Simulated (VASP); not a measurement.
OSZICAR of a VASP run on HgS (cinnabar):

File OSZICAR:
```
       N       E                     dE             d eps       ncg     rms          rms(c)
DAV:   1     0.347971040494E+03    0.34797E+03   -0.22750E+04   896   0.127E+03
DAV:   2     0.327160798167E+01   -0.34470E+03   -0.33769E+03  1008   0.334E+02
DAV:   3    -0.170439764938E+02   -0.20316E+02   -0.20209E+02  1088   0.795E+01
DAV:   4    -0.172978641807E+02   -0.25389E+00   -0.25367E+00  1016   0.935E+00
DAV:   5    -0.173020307731E+02   -0.41666E-02   -0.41663E-02  1112   0.116E+00    0.174E+01
DAV:   6    -0.157776312405E+02    0.15244E+01   -0.43719E+00  1152   0.201E+01    0.134E+01
DAV:   7    -0.157894425348E+02   -0.11811E-01   -0.14703E+00  1064   0.582E+00    0.483E+00
DAV:   8    -0.157640968507E+02    0.25346E-01   -0.19170E-01  1056   0.365E+00    0.751E-01
DAV:   9    -0.157627962517E+02    0.13006E-02   -0.20019E-02  1016   0.133E+00    0.196E-01
DAV:  10    -0.157628535691E+02   -0.57317E-04   -0.83057E-04  1088   0.170E-01    0.134E-01
DAV:  11    -0.157628585718E+02   -0.50027E-05   -0.41759E-04  1064   0.158E-01    0.313E-02
DAV:  12    -0.157628559109E+02    0.26609E-05   -0.55837E-05  1032   0.463E-02    0.239E-02
DAV:  13    -0.157628567222E+02   -0.81133E-06   -0.29466E-06  1072   0.111E-02    0.170E-02
DAV:  14    -0.157628554940E+02    0.12282E-05   -0.62049E-06  1136   0.231E-02    0.524E-03
DAV:  15    -0.157628556828E+02   -0.18880E-06   -0.74671E-07  1040   0.516E-03    0.114E-03
DAV:  16    -0.157628556668E+02    0.16069E-07   -0.76909E-09   680   0.648E-04    0.474E-04
DAV:  17    -0.157628556462E+02    0.20625E-07   -0.20033E-09   576   0.354E-04    0.125E-04
DAV:  18    -0.157628556453E+02    0.88312E-09   -0.42763E-10   560   0.169E-04
   1 F= -.15762856E+02 E0= -.15762856E+02  d E =-.157629E+02
       N       E                     dE             d eps       ncg     rms          rms(c)
DAV:   1    -0.157629184463E+02   -0.62800E-04   -0.21172E-02   904   0.734E-01    0.363E-02
DAV:   2    -0.157629373937E+02   -0.18947E-04   -0.21333E-04  1064   0.779E-02    0.151E-02
DAV:   3    -0.157629367168E+02    0.67691E-06   -0.27868E-06  1024   0.986E-03    0.995E-03
DAV:   4    -0.157629364558E+02    0.26100E-06   -0.17897E-06  1064   0.591E-03    0.286E-03
DAV:   5    -0.157629364854E+02   -0.29623E-07   -0.20833E-07   920   0.201E-03    0.146E-03
DAV:   6    -0.157629365018E+02   -0.16397E-07   -0.36647E-09   656   0.348E-04    0.979E-04
DAV:   7    -0.157629365042E+02   -0.23665E-08   -0.11342E-08   512   0.497E-04
   2 F= -.15762937E+02 E0= -.15762937E+02  d E =-.808589E-04
       N       E                     dE             d eps       ncg     rms          rms(c)
DAV:   1    -0.157629660474E+02   -0.29546E-04   -0.12637E-01   896   0.178E+00    0.643E-02
DAV:   2    -0.157630424969E+02   -0.76449E-04   -0.85842E-04  1072   0.165E-01    0.285E-02
DAV:   3    -0.157630389600E+02    0.35369E-05   -0.11639E-05  1040   0.201E-02    0.192E-02
DAV:   4    -0.157630375122E+02    0.14478E-05   -0.72804E-06  1048   0.122E-02    0.568E-03
DAV:   5    -0.157630376088E+02   -0.96605E-07   -0.74741E-07   992   0.391E-03    0.283E-03
DAV:   6    -0.157630376369E+02   -0.28058E-07   -0.12983E-08   792   0.625E-04    0.187E-03
DAV:   7    -0.157630376390E+02   -0.20536E-08   -0.44399E-08   720   0.958E-04
   3 F= -.15763038E+02 E0= -.15763038E+02  d E =-.101135E-03
       N       E                     dE             d eps       ncg     rms          rms(c)
DAV:   1    -0.157630532225E+02   -0.15586E-04   -0.91923E-03   896   0.475E-01    0.839E-03
DAV:   2    -0.157630559715E+02   -0.27490E-05   -0.28944E-05  1080   0.331E-02    0.331E-03
DAV:   3    -0.157630557907E+02    0.18087E-06   -0.49836E-07  1032   0.392E-03    0.199E-03
DAV:   4    -0.157630557284E+02    0.62249E-07   -0.19597E-07  1064   0.206E-03    0.556E-04
DAV:   5    -0.157630557262E+02    0.21937E-08   -0.11117E-08   568   0.544E-04
   4 F= -.15763056E+02 E0= -.15763056E+02  d E =-.180873E-04
       N       E                     dE             d eps       ncg     rms          rms(c)
DAV:   1    -0.157628215010E+02    0.23423E-03   -0.11833E+00   896   0.539E+00    0.103E-01
DAV:   2    -0.157631949944E+02   -0.37349E-03   -0.39258E-03  1088   0.386E-01    0.405E-02
DAV:   3    -0.157631752509E+02    0.19744E-04   -0.64389E-05  1032   0.457E-02    0.251E-02
DAV:   4    -0.157631670955E+02    0.81554E-05   -0.26552E-05  1064   0.239E-02    0.749E-03
DAV:   5    -0.157631671737E+02   -0.78207E-07   -0.20340E-06  1000   0.688E-03    0.385E-03
DAV:   6    -0.157631671532E+02    0.20496E-07   -0.41379E-08  1040   0.110E-03    0.249E-03
DAV:   7    -0.157631670873E+02    0.65861E-07   -0.12515E-07   984   0.163E-03    0.424E-04
DAV:   8    -0.157631670826E+02    0.47230E-08   -0.11792E-08   624   0.515E-04
   5 F= -.15763167E+02 E0= -.15763167E+02  d E =-.111356E-03
       N       E                     dE             d eps       ncg     rms          rms(c)
DAV:   1    -0.157631679495E+02   -0.86213E-06   -0.18818E-03   896   0.218E-01    0.105E-02
DAV:   2    -0.157631693397E+02   -0.13902E-05   -0.15900E-05  1040   0.216E-02    0.368E-03
DAV:   3    -0.157631692339E+02    0.10584E-06   -0.21948E-07  1056   0.287E-03    0.232E-03
DAV:   4    -0.157631691919E+02    0.41975E-07   -0.11066E-07   952   0.145E-03    0.759E-04
DAV:   5    -0.157631691887E+02    0.32060E-08   -0.15713E-08   640   0.580E-04
   6 F= -.15763169E+02 E0= -.15763169E+02  d E =-.210606E-05
       N       E                     dE             d eps       ncg     rms          rms(c)
DAV:   1    -0.157631655836E+02    0.36083E-05   -0.78877E-03   896   0.446E-01    0.215E-02
DAV:   2    -0.157631713891E+02   -0.58055E-05   -0.65279E-05  1040   0.439E-02    0.729E-03
DAV:   3    -0.157631710631E+02    0.32607E-06   -0.88923E-07  1056   0.578E-03    0.456E-03
DAV:   4    -0.157631709361E+02    0.12693E-06   -0.43022E-07  1048   0.286E-03    0.150E-03
DAV:   5    -0.157631709340E+02    0.20873E-08   -0.57800E-08   864   0.103E-03
   7 F= -.15763171E+02 E0= -.15763171E+02  d E =-.174537E-05
```

Question: Which electronic solver shows in the log?

Answer: It is blocked Davidson (ALGO = Normal, or the opening steps of other solvers). The INCAR had ALGO = Normal.

Question: Can the final energy be trusted as converged?

Answer: The calculation finished and met its thresholds. It stopped with EDIFF = 1E-8, NELM = 100, NSW = 30 and EDIFFG = -0.001 after 7 ionic steps (PBEsol GGA, plane waves, VASP's PBE PAW potentials (set 64)). Without a dispersion term in the relaxation, distances and binding between the weakly bound layers, chains or molecules are unreliable, and so is what depends on them.

The compound is HgS in the cinnabar structure. This run relaxes the ions in a fixed cell. Symmetry was kept, so distortions that lower it aren't found. The start is the result of an earlier pass.
